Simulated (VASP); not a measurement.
A convergence study with VASP on Cl (space group P1): a few settings are varied, all else stays as given below, so the limit is that of these other settings. The cell's lengths are 1 % over those of the tabulated start and one atom is moved, so it is off equilibrium.

```
Cl
1.0
    2.26240    -3.15120     0.00000
    2.26240     3.15120     0.00000
    0.00000     0.00000     8.34260
Cl
4
Direct
  0.88260   0.88360   0.89136
  0.61927   0.62147   0.40179
  0.37489   0.37869   0.60781
  0.13665   0.12964   0.09904
```

Computed with PBE GGA, VASP's PBE PAW potentials (set 64) (plane waves; VASP 6.6.1). The last row used: ADDGRID = .TRUE., 500 eV cut-off, 7×7×3 Γ-centred mesh, Gaussian smearing of 0.050 eV, potentials Cl.

Gaps are read on the run's mesh, which can miss a band edge.

| setting | E (eV/atom) | pressure (GPa) | largest force (eV/Å) | gap on the mesh (eV) | plane waves |
|---|---|---|---|---|---|
| ADDGRID = unset, ENCUT = 200, PREC = Low | -1.8118 | -11.97 | 0.911 | 2.238 | 781 |
| ADDGRID = unset, ENCUT = 200, PREC = Normal | -1.8127 | -11.94 | 0.919 | 2.238 | 781 |
| ADDGRID = .TRUE., ENCUT = 200, PREC = Normal | -1.8127 | -11.94 | 0.920 | 2.238 | 781 |
| ADDGRID = unset, ENCUT = 200, PREC = Accurate | -1.8049 | -12.02 | ___ | 2.236 | 781 |
| ADDGRID = .TRUE., ENCUT = 200, PREC = Accurate | -1.8049 | -12.02 | 0.915 | 2.236 | 781 |
| ADDGRID = unset, ENCUT = 300, PREC = Low | -1.8190 | -1.29 | 0.868 | 2.281 | 1425 |
| ADDGRID = unset, ENCUT = 300, PREC = Normal | -1.8204 | -1.27 | ___ | 2.281 | 1425 |
| ADDGRID = .TRUE., ENCUT = 300, PREC = Normal | -1.8204 | -1.27 | 0.878 | 2.281 | 1425 |
| ADDGRID = unset, ENCUT = 300, PREC = Accurate | -1.8191 | -1.33 | 0.878 | 2.281 | 1425 |
| ADDGRID = .TRUE., ENCUT = 300, PREC = Accurate | -1.8191 | -1.33 | 0.877 | 2.281 | 1425 |
| ADDGRID = unset, ENCUT = 400, PREC = Low | -1.8224 | -0.96 | 0.889 | 2.283 | 2178 |
| ADDGRID = unset, ENCUT = 400, PREC = Normal | -1.8226 | -0.95 | 0.891 | 2.283 | 2178 |
| ADDGRID = .TRUE., ENCUT = 400, PREC = Normal | -1.8226 | -0.95 | 0.891 | 2.283 | 2178 |
| ADDGRID = unset, ENCUT = 400, PREC = Accurate | -1.8226 | -0.95 | 0.891 | 2.283 | 2178 |
| ADDGRID = .TRUE., ENCUT = 400, PREC = Accurate | -1.8226 | -0.95 | 0.891 | 2.283 | 2178 |
| ADDGRID = unset, ENCUT = 500, PREC = Low | -1.8219 | -0.94 | 0.886 | 2.283 | 3052 |
| ADDGRID = unset, ENCUT = 500, PREC = Normal | -1.8223 | -0.95 | 0.890 | 2.283 | 3052 |
| ADDGRID = .TRUE., ENCUT = 500, PREC = Normal | -1.8223 | -0.95 | 0.890 | 2.283 | 3052 |
| ADDGRID = unset, ENCUT = 500, PREC = Accurate | -1.8223 | -0.95 | 0.890 | 2.283 | 3052 |
| ADDGRID = .TRUE., ENCUT = 500, PREC = Accurate | -1.8223 | -0.95 | 0.890 | 2.283 | 3052 |

Task: Some entries are withheld; supply them.

Result: 
- ADDGRID = unset, ENCUT = 300, PREC = Normal, largest force (eV/Å): 0.879
- ADDGRID = unset, ENCUT = 200, PREC = Accurate, largest force (eV/Å): 0.914

Left out are rungs that failed or repeat a setting and relaxations that didn't move; long series are thinned to 24 rows.

The structure was generated: Cl was put into an ordered model structure, which need not be its known phase. The cell was not relaxed at this level, it is distorted from the ideal structure.
